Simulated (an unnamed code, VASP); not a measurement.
# Cross-check of Nb (Nb(100)) between VASP and the unnamed code, part 2 of 2

Wanted: the spread between two codes on one cell, functional and k mesh.  The structure shown is the end of the VASP relaxation below.

VASP 6.6.1 and the unnamed code.

So far: Starting point; VASP: relaxation, RPBE.

In doubt: too few empty bands were carried, so the values of those runs are not to be relied on.

## 3. The unnamed code: single point, RPBE

Level of this step: the unnamed code beside VASP: Kohn-Sham DFT, plane waves, RPBE (unnamed code).

The unnamed code runs on its default PAW (the set named soft_2) files.

The same cell, functional, mesh and smearing now go to the unnamed code, which takes its cutoff from its data sets.

The input, input.yaml:

```yaml
crystal:
  lattice:
    - [6.6796824, 0.0, 0.0]
    - [0.0, 6.6796824, 0.0]
    - [0.0, 0.0, 20.0097618]
  atoms:
    - { symbol: Nb, position: [0.25, 0.25, 0.37481706] }
    - { symbol: Nb, position: [0.75, 0.25, 0.37481706] }
    - { symbol: Nb, position: [0.25, 0.75, 0.37481706] }
    - { symbol: Nb, position: [0.75, 0.75, 0.37481706] }
    - { symbol: Nb, position: [0.0, 0.0, 0.45827235] }
    - { symbol: Nb, position: [0.5, 0.0, 0.45827235] }
    - { symbol: Nb, position: [0.0, 0.5, 0.45827235] }
    - { symbol: Nb, position: [0.5, 0.5, 0.45827235] }
    - { symbol: Nb, position: [0.25, 0.25, 0.54076874] }
    - { symbol: Nb, position: [0.75, 0.25, 0.54076874] }
    - { symbol: Nb, position: [0.25, 0.75, 0.54076874] }
    - { symbol: Nb, position: [0.75, 0.75, 0.54076874] }
    - { symbol: Nb, position: [0.0, 0.0, 0.61663145] }
    - { symbol: Nb, position: [0.5, 0.0, 0.61663145] }
    - { symbol: Nb, position: [0.0, 0.5, 0.61663145] }
    - { symbol: Nb, position: [0.5, 0.5, 0.61663145] }
hamiltonian:
  xc: rpbe
  pseudopotentials: { kind: paw }
kpoints:
  mp_grid: { grid: [4, 4, 1] }
scf:
  occupations: { method: methfessel_paxton, width: 0.15 }
  n_extra_bands: 8
efield:
  axis: 3
  dipole_correction: true
  ramp_width: 0.04
output:
  forces: true
  eigenvalues: true
```

Started as:

```
$ dft run input.yaml --threads 4 --pin off --max-ram 9216MiB --backend cpu --events-out ev --progress --plain --runs-dir out
```

Numbers of over 12 decimals in the logs are rounded to 6 here.

What it wrote:

```text
scf.n_extra_bands = 8 over 104 filled bands (N_el = 208.0): the run solves 112 bands
Engine: dft, aarch64-unknown-linux-gnu
Pseudopotentials: kind: paw
Pseudopotential: Nb, paw, valence charge 13, recommended cutoff 420 eV (normal), Nb.paw
Functional definition: RPBE
  parameter kappa = 0.804
  parameter beta = 0.066725
  exchange = rpbe_x(kappa = kappa, mu = beta*pi^2/3)
  correlation = pbe_c(beta = beta)
Crystal: 16 atoms, lattice volume = 892.799 Å³
Basis set: ecut = 420 eV, 17363 PW (Γ), exchange–correlation on 90×90×270 points (8 copies of the dense FFT grid, shifted against one another)
Bands: 112, of which v1, the nominal top of the filled ones, is band 104 counted from 1 (103 counted from 0)
Symmetry: 32 space group operations
Space group: P4mm (ITA 99), of the structure as read, at distance tolerance 9.6e-5 Å
k-points: 6 of 16
Non-local potential: Nb, projectors of the file, l = 0: 3, l = 1: 2, l = 2: 2, l = 3: 1
PAW form: soft (Blöchl's): semilocal exchange-correlation on the pseudo side does not see the compensation charge
PAW frozen core: Nb, regenerated for the run's functional, and the local potential with it (the file was generated under x = pbe(κ = 0.804, μ = 0.219515), c = pbe(β = 0.066725))
PAW one-centre angular grid: Nb, 590 points (default); XC on 64 Gauss nodes
Initial density: superposition of atomic densities (neutral atoms: chi_scale 0, normalization atom), corrected by the library's trained network
Initial wavefunctions: pseudopotential atomic-orbital guess
Functional: x = rpbe, c = pbe(β = 0.066725)
SCF iter   1: F=—  HF=-72933.380772 eV  |F-HF|=—  |Δ(HF+E_count)|=         —  Δρ=6.75e-3  dr2=1.99e0  ethr=1.77e-3  p=-0.010 e·Å  D=-2.09e-3 V/Å  ΔV_dip=0.04 eV  dr2_dipole=9.87e-4  V_vac-E_F(+/−)=3.61/3.57 eV  ⟨swp⟩=8.3  Hψ=3180  notcnv=0
efield: sawtooth ramp at fractional position 0.9757 (placed from the atoms, in the widest stretch of the axis that holds none; the zero of the levels goes with the place), width 0.0400; the density the first Hamiltonian is built on has a dipole p = -0.010 e·Å; the dipole correction subtracts the counter field D = -2.09e-3 V/Å, which shifts the + side's vacuum level by +0.04 eV against the − side's; the planar-averaged density in the ramp window peaks in size at 4.1e-5 e/Å³
preconditioner: auto → LDOS  [metal: Δε(μ)=0.037 eV  Ē_g=2.133 eV  σ=0.150 eV  W_gap=0.20  n_scr=160 (ndim 8)  ℏωp=11.1 eV  f_vac=0.561  D(μ)=34.07/eV (n_scr^D=268)  β→1.0]
SCF iter   2: F=—  HF=-72933.321651 eV  |F-HF|=—  |Δ(HF+E_count)|=   5.91e-2  S|Δr|=    0.00e0  Δρ=3.43e-3  dr2=6.89e-1  ethr=9.57e-4  p=0.022 e·Å  D=4.52e-3 V/Å  ΔV_dip=-0.09 eV  dr2_dipole=2.79e-2  V_vac-E_F(+/−)=3.35/3.44 eV  ⟨swp⟩=2.0  Hψ=1080  notcnv=0
SCF iter   3: F=—  HF=-72933.284876 eV  |F-HF|=—  |Δ(HF+E_count)|=   3.68e-2  S|Δr|=    0.00e0  Δρ=1.13e-3  dr2=4.28e-2  ethr=3.31e-4  p=0.018 e·Å  D=3.58e-3 V/Å  ΔV_dip=-0.07 eV  dr2_dipole=1.09e-3  V_vac-E_F(+/−)=3.41/3.48 eV  ⟨swp⟩=2.0  Hψ=910  notcnv=0
SCF iter   4: F=—  HF=-72933.283967 eV  |F-HF|=—  |Δ(HF+E_count)|=   9.08e-4  S|Δr|=    0.00e0  Δρ=2.93e-4  dr2=3.26e-3  ethr=2.06e-5  p=0.025 e·Å  D=5.11e-3 V/Å  ΔV_dip=-0.10 eV  dr2_dipole=5.54e-4  V_vac-E_F(+/−)=3.40/3.50 eV  ⟨swp⟩=2.0  Hψ=909  notcnv=0
SCF iter   5: F=—  HF=-72933.284235 eV  |F-HF|=—  |Δ(HF+E_count)|=   2.67e-4  S|Δr|=    0.00e0  Δρ=1.49e-4  dr2=1.04e-3  ethr=1.57e-6  p=0.029 e·Å  D=5.92e-3 V/Å  ΔV_dip=-0.12 eV  dr2_dipole=2.23e-4  V_vac-E_F(+/−)=3.40/3.52 eV  ⟨swp⟩=2.5  Hψ=954  notcnv=0
SCF iter   6: F=—  HF=-72933.284217 eV  |F-HF|=—  |Δ(HF+E_count)|=   1.80e-5  S|Δr|=    0.00e0  Δρ=4.71e-5  dr2=7.15e-5  ethr=5.00e-7  p=0.031 e·Å  D=6.25e-3 V/Å  ΔV_dip=-0.13 eV  dr2_dipole=5.08e-6  V_vac-E_F(+/−)=3.41/3.53 eV  ⟨swp⟩=2.3  Hψ=839  notcnv=0
SCF iter   7: F=—  HF=-72933.284172 eV  |F-HF|=—  |Δ(HF+E_count)|=   4.53e-5  S|Δr|=    0.00e0  Δρ=1.75e-5  dr2=5.82e-6  ethr=3.44e-8  p=0.032 e·Å  D=6.47e-3 V/Å  ΔV_dip=-0.13 eV  dr2_dipole=5.93e-7  V_vac-E_F(+/−)=3.41/3.54 eV  ⟨swp⟩=2.8  Hψ=979  notcnv=0
SCF iter   8: F=—  HF=-72933.284174 eV  |F-HF|=—  |Δ(HF+E_count)|=   2.00e-6  S|Δr|=    0.00e0  Δρ=6.98e-6  dr2=7.73e-7  ethr=2.80e-9  p=0.032 e·Å  D=6.51e-3 V/Å  ΔV_dip=-0.13 eV  dr2_dipole=2.69e-9  V_vac-E_F(+/−)=3.41/3.54 eV  ⟨swp⟩=2.8  Hψ=1210  notcnv=0
SCF iter   9: F=—  HF=-72933.284174 eV  |F-HF|=—  |Δ(HF+E_count)|=   4.69e-7  S|Δr|=    0.00e0  Δρ=2.51e-6  dr2=1.26e-7  ethr=3.72e-10  p=0.032 e·Å  D=6.53e-3 V/Å  ΔV_dip=-0.13 eV  dr2_dipole=4.62e-9  V_vac-E_F(+/−)=3.41/3.54 eV  ⟨swp⟩=3.5  Hψ=1376  notcnv=0
SCF iter  10: F=-72933.284174 eV  HF=-72933.284174 eV  |F-HF|=8.02e-9  |Δ(HF+E_count)|=   1.40e-8  S|Δr|=    0.00e0  Δρ=1.01e-6  dr2=1.65e-8  ethr=4.81e-11  p=0.032 e·Å  D=6.54e-3 V/Å  ΔV_dip=-0.13 eV  dr2_dipole=1.24e-12  V_vac-E_F(+/−)=3.41/3.54 eV  ⟨swp⟩=5.8  Hψ=2346  notcnv=0
WARN: the bands leave out some 8.895e-3 electrons a cell, over the threshold 1e-3 (by scf.eigensolver.empty_state_threshold): the first level above them, at 3.9572 eV, would hold -2.814e-2 of 2 at k-index 5, k = (-0.5000, -0.5000, 0.0000) — raise scf.n_extra_bands (try 125 bands in all)
SCF 1 converged in 10 iterations: F = -72933.284174 eV  dr2 = 1.65e-8
  greatest PAW one-centre occupation: 0.999 electrons in one spin orbital (limit 2), on the Nb atom at site 7 (counted from 0), in its partial waves of l = 0
SCF converged after 10 iterations
Stability not checked: this state was not tested for a lower state beside it, because cold or Methfessel-Paxton smearing, or corrected tetrahedra, fill the levels in a way that the test cannot read (fill_not_monotonic; see scf.lower_state_search)
Free energy (F): -72933.284174 eV
Harris-Foulkes:  -72933.284174 eV  (|F-HF|=8.02e-9)
Internal energy: -72933.271448 eV  (E = F + TS)
E sigma→0 (E₀):  -72933.280993 eV
Entropy (-TS):   -0.012726 eV (-0.795 meV/atom)
Fermi energy:    3.685785 eV
Dipole field:    D = 0.006542 V/Å  (p = 0.032276 e·Å, saw-weighted, corrected)
Work function:   Φ+ = 3.4093 eV   Φ− = 3.5402 eV
Levels:          The Fermi level and band energies are counted from a zero that moves with the ramp; work functions are not
--- Per-component energies (eV) ---
  E_band       = -4098.820387
  E_kinetic    = 6267.532007
  E_local      = -146786.538808  (includes V_loc(G=0)·N_el)
  E_nonlocal   = 1911.156405
  E_hartree    = 69795.241370
  E_xc         = -2787.896379
  E_vxc        = -3372.522945  (∫ρ·V_xc dr)
  E_paw        = -49280.401205  (= ΣΔE_a)
  E_vpaw       = -1708.859042  (= ΣTr[D̂ρ^β])
  E_aug_tail   = 0.000110  (compensation charges beyond the density's cutoff)
  E_efield     = 0.000106  (sawtooth field / dipole correction)
  E_vefield    = -0.051468  (∫n·V_field dr)
  E_ewald      = 47949.009800
  E_core_change = -1.374853  (= ΣΔE_core)
  E_smearing   = -0.012726  (= −TS)
  E_closure    = 0.000000  (closes the sum)
  Σ components = -72933.284174   (vs F -72933.284174, Δ=0.00e0)
--- Forces (eV/Å), atoms counted from 1 ---
  atom   1  Nb     0.00000000    -0.00000000     0.85065186
  atom   2  Nb     0.00000000    -0.00000000     0.85065186
  atom   3  Nb     0.00000000    -0.00000000     0.85065186
  atom   4  Nb     0.00000000     0.00000000     0.85065186
  atom   5  Nb     0.00000000    -0.00000000    -0.69027937
  atom   6  Nb    -0.00000000    -0.00000000    -0.69027937
  atom   7  Nb     0.00000000     0.00000000    -0.69027937
  atom   8  Nb     0.00000000    -0.00000000    -0.69027937
  atom   9  Nb    -0.00000000     0.00000000    -0.00573668
  atom  10  Nb    -0.00000000     0.00000000    -0.00573668
  atom  11  Nb    -0.00000000    -0.00000000    -0.00573668
  atom  12  Nb    -0.00000000     0.00000000    -0.00573668
  atom  13  Nb    -0.00000000     0.00000000    -0.15461053
  atom  14  Nb    -0.00000000    -0.00000000    -0.15461053
  atom  15  Nb    -0.00000000     0.00000000    -0.15461053
  atom  16  Nb    -0.00000000    -0.00000000    -0.15461053
  max |Σ_I F_I| component: 1.01e-4 eV/Å
--- Band table (eV; the first three rows and the last of 6) ---
  k-point 0: bands = [... 100 lower, 3.6700, 3.6700, 3.7114, 3.7114, 3.7229, 3.7229, 3.7814, 3.7814, ... 4 higher]
  k-point 1: bands = [... 100 lower, 3.5380, 3.5782, 3.6680, 3.6749, 3.7206, 3.7682, 3.9058, 4.0676, ... 4 higher]
  k-point 2: bands = [... 100 lower, 3.3018, 3.3018, 3.5018, 3.5018, 3.8184, 3.8184, 3.9292, 3.9292, ... 4 higher]
  k-point 5: bands = [... 100 lower, 2.8807, 2.8807, 2.8807, 2.8807, 3.6157, 3.6157, 3.6157, 3.6157, ... 4 higher]
```

Elapsed: 31 s, on 4 threads of Arm Neoverse N1, shared host; peak memory 2 GiB; 2 min of CPU time.

The column dr2 measures how far the density is from self-consistency, as an energy; F and HF (Harris–Foulkes) agree once it is small.

## 4. Differences

Known differences besides the PAW data sets themselves: the data sets hold 208 valence electrons in the unnamed code (default PAW (the set named soft_2) files) and 176 in VASP; the cutoff is 420 eV in the unnamed code and 440 eV in VASP (PREC = Normal, projectors in real space); the unnamed code makes its cores anew for this functional, VASP keeps those of its PBE data sets. Total energies have different zeros and are not compared.

Forces on 10 of the 16 atoms, picked by the larger force of the two programs (eV/Å; atoms numbered as in POSCAR):

| atom | unnamed code x, y, z | VASP x, y, z |
| --- | --- | --- |
| Nb1 | 0.000, 0.000, 0.851 | 0.000, 0.000, 0.740 |
| Nb2 | 0.000, 0.000, 0.851 | 0.000, 0.000, 0.740 |
| Nb3 | 0.000, 0.000, 0.851 | 0.000, 0.000, 0.740 |
| Nb4 | 0.000, 0.000, 0.851 | 0.000, 0.000, 0.740 |
| Nb5 | 0.000, 0.000, -0.690 | 0.000, 0.000, -0.737 |
| Nb6 | 0.000, 0.000, -0.690 | 0.000, 0.000, -0.737 |
| Nb7 | 0.000, 0.000, -0.690 | 0.000, 0.000, -0.737 |
| Nb8 | 0.000, 0.000, -0.690 | 0.000, 0.000, -0.737 |
| Nb15 | 0.000, 0.000, -0.155 | 0.000, 0.000, -0.012 |
| Nb16 | 0.000, 0.000, -0.155 | 0.000, 0.000, -0.012 |

The forces differ by 54 meV/Å r.m.s., which is 17.9 % of the r.m.s. force of 0.30 eV/Å (both taken over all components, held atoms included).

## 5. Looking for the cause

The difference is large enough to ask for its cause, so further runs change the set-up of one program at a time, as the table lists.

| run | r.m.s. force difference (% of the r.m.s. force) |
| --- | --- |
| as above | 18 |
| cores kept as stored, as VASP does | 18 |
| unnamed code's larger PAW set (cutoff 770 eV) | 18 |

Wall times of the further runs, in the table's order: the unnamed code 32 s and the unnamed code 1.9 min, on 4 threads of Arm Neoverse N1, shared host.

## 6. Results

```yaml
r_m_s_force_difference_single_point_rpbe: 18 % of the r.m.s. force
```

In words: The r.m.s. force difference is 18 % of the r.m.s. force (single point, RPBE), beyond the 3 % picked in this series as the mark of a large difference. For single point, RPBE: no further run halves the r.m.s. force difference; only the unnamed code's side was varied. 1 further run on this material is not shown. How closely two codes agree says nothing of how well the functional describes the real material.

[Lines on the potential files, build, host, timing and source positions are cut from VASP's logs without a mark.]

[Logs are printed without paths, hosts, clocks, repeated set-up lines and the standing remarks that a program may print on its own settings, such as how far it seeks lower states.]

[Hosts, paths, dates, database ids (printed as entryN), source tags and the programs' standing remarks are cut or masked in the printed files.]
